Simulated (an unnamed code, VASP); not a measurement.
# One calculation of TaTeSe, two programs

```xyz
6
Lattice="3.5492 0.0000 0.0000 -1.7746 3.0737 0.0000 0.0000 0.0000 24.5004" Properties=species:S:1:pos:R:3 pbc="T T T"
Ta    0.0000    0.0000    6.4019
Ta   -2.6619    2.5614   13.2221
Se    0.0000    2.0491    8.0002
Se   -2.6619    4.6105   14.8204
Te    1.7746    1.0246    4.5000
Te   -0.8873    3.5859   11.3202
```

Alike in both runs: task single point; functional PBE; dispersion D3(BJ); k mesh 9 × 9 × 1; occupations gaussian, width 0.1 eV; no spin polarisation.

|  | VASP | unnamed code |
| --- | --- | --- |
| version | VASP 6.6.1 | unnamed code |
| potentials or method | VASP PAW PBE potentials, release 64 (Ta_pv, Se, Te) | scalar-relativistic, plane waves, PAW |
| plane-wave cutoff (eV) | 520 | 420 |
| valence electrons in the cell | 46 | 90 |

VASP gave:

```
gap on the k mesh at the Fermi level (eV)  : none
rms of the force components (eV/Å)         : 0.056
work function, face that differs most (eV) : 4.57
```

Question: Estimate the unnamed code's values.

Answer: gap on the k mesh at the Fermi level (eV): none; rms of the force components (eV/Å): 0.048; work function, face that differs most (eV): 4.74.

A gap of «none» marks a metal or a gap that the smearing closes. The two sets of potentials don't hold the same shells in valence.

Spin-orbit coupling is left out, which matters for the levels of Ta, Te.

How long it took:

|  | VASP | unnamed code |
| --- | --- | --- |
| wall time | not given | 29 s |
| run on | 1 core | 1 thread |
| processor | Intel Xeon Platinum 8488C (Sapphire Rapids) | Arm Neoverse V1 |
| launch command | `mpirun -np 1 vasp_std > vasp.out` | `dft run input.yaml --threads 1 --pin off --max-ram 3072MiB --backend cpu --events-out ev --progress --plain --runs-dir out` |

Each time is that of a single run on a host shared with other jobs, which can slow it. A run may also have computed things that aren't shown. The unnamed code was a development build. These times show the scale of the cost.
